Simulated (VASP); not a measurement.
All values below come from LDA (Ceperley-Alder, Perdew-Zunger), VASP's LDA PAW potentials (set 64) (plane waves; VASP).

The input files of a VASP run:

INCAR:
```
# general
SYSTEM  = KZnF3
PREC    = Accurate
ENCUT   = 620
LREAL   = .FALSE.
LASPH   = .TRUE.

# electronic loop
EDIFF   = 1E-6
NELM    = 100
ALGO    = Normal
LMAXMIX = 4

# smearing
ISMEAR  = 0
SIGMA   = 0.05

# ions
IBRION  = 2
NSW     = 40
ISIF    = 3
EDIFFG  = -0.02
PSTRESS = 450

# output
LWAVE   = .FALSE.
LCHARG  = .FALSE.
```

**KPOINTS**
```
Automatic mesh
0
Gamma
6 6 6
0 0 0
```

### POSCAR
```
KZnF3
1
    3.6555546948     0.0000000000     0.0000000000
   -0.0000000000     3.6555546948     0.0000000000
   -0.0000000000    -0.0000000000     3.6555546948
K Zn F
1 1 3
Direct
  0.0000000000   0.0000000000   0.0000000000
  0.5000000000   0.5000000000   0.5000000000
  0.5000000000   0.0000000000   0.5000000000
  0.0000000000   0.5000000000   0.5000000000
  0.5000000000   0.5000000000   0.0000000000
```

POTCAR, in this order: K_sv Zn F (LDA.64 set). Program: vasp_std.

Estimate the energy per atom (σ→0) and band gap (on the k-mesh).

The energy per atom (σ→0) comes out as -4.301 eV/atom and the band gap (on the k-mesh) is 4.58 eV.

OSZICAR:
```
...
DAV:   9    -0.215067056011E+02    0.13659E-01   -0.47794E-02  1503   0.587E+00    0.323E-01
DAV:  10    -0.215060793096E+02    0.62629E-03   -0.24633E-02  1563   0.319E+00    0.130E-01
DAV:  11    -0.215061909675E+02   -0.11166E-03   -0.62083E-03  1552   0.164E+00    0.113E-01
DAV:  12    -0.215060215788E+02    0.16939E-03   -0.97016E-04  1487   0.823E-01    0.553E-03
DAV:  13    -0.215060428629E+02   -0.21284E-04   -0.20248E-04  1087   0.105E-01    0.220E-02
DAV:  14    -0.215060372287E+02    0.56343E-05   -0.12529E-05  1517   0.600E-02    0.976E-03
DAV:  15    -0.215060362702E+02    0.95844E-06   -0.82736E-06  1357   0.496E-02
   1 F= -.77857937E+01 E0= -.77857937E+01  d E =-.778579E+01
```

The compound is KZnF3 in the cubic perovskite structure. It was relaxed first under an external pressure of 45 GPa. With PSTRESS set, F and E0 in the last line of the OSZICAR include the pressure-volume term (an enthalpy); the energy per atom above leaves it out.
